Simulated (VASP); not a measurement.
Write the native input for VASP 6.6.1 that does the following.

* Task: single point
* Functional: PBE
* Potentials or basis: VASP PAW PBE potentials, release 64 (Si)
* Cutoff: 520 eV
* k mesh: 2 × 2 × 2
* Occupations: gaussian, width 0.02 eV
* Spin: no spin polarisation
* Dipole correction: no
* Further INCAR settings: LREAL = Auto; ALGO = Normal; EDIFF = 1e-06; NBANDS = 48

The structure of Si (a cell with a defect) lies in POSCAR:

```
Si
1.0
    0.0000000000      5.4300000000      5.4300000000
    5.4300000000      0.0000000000      5.4300000000
    5.4300000000      5.4300000000      0.0000000000
Si
17
Direct
   -0.0312477901      0.0107940147      0.0100485267
    0.1173261510      0.1229848987      0.1219152855
   -0.0018792818     -0.0284798343      0.5150078269
    0.1173377532      0.1230064457      0.6374095764
   -0.0021196133      0.5159516575     -0.0295660221
    0.1172150092      0.6382361878      0.1221203499
   -0.0021102210      0.5159689687      0.5154094843
    0.1806431860      0.6070557090      0.6060004604
    0.4881083794      0.0028779926      0.0020118785
    0.5945325967      0.1356552486      0.1347545120
    0.4881197974      0.0028662063      0.5066991713
    0.6256791897      0.1116261510      0.6311957643
    0.4879664825      0.5075933702      0.0020629834
    0.6254683241      0.6320408840      0.1109454880
    0.5618280847      0.4797483425      0.4790581031
    0.6254782689      0.6320325967      0.6312342541
    1.0065460405      0.3317926335      0.3306624309
```

One way to write it, as run:

INCAR

```
PREC = Accurate ; ENCUT = 520
EDIFF = 1E-6 ; ISMEAR = 0
SIGMA = 0.02 ; LREAL = Auto
LASPH = T ; NELM = 60
ALGO = Normal ; ISIF = 2
LWAVE = F ; LCHARG = T
GGA = PE ; LELF = T
LVHAR = T ; NBANDS = 48
```

KPOINTS

```
Automatic mesh
0
Gamma
  2 2 2
```

Potentials or basis: VASP PAW PBE potentials, release 64 (Si).

The run is started by

```console
$ cat potpaw_PBE.64/Si/POTCAR > POTCAR
$ mpirun -np 1 vasp_std > vasp.out
```

Results of the run:

```json
{"Pressure": "4.9 GPa", "Largest force": "0.070 eV/Å", "Band gap on the k mesh": "0.05 eV"}
```

Caveat: the k points lie up to 0.50 Å⁻¹ apart.

Wall time 120 s on 1 thread of Intel(R) Xeon(R) Platinum 8559C (Emerald Rapids) (shared host), peak memory 0.45 GiB.
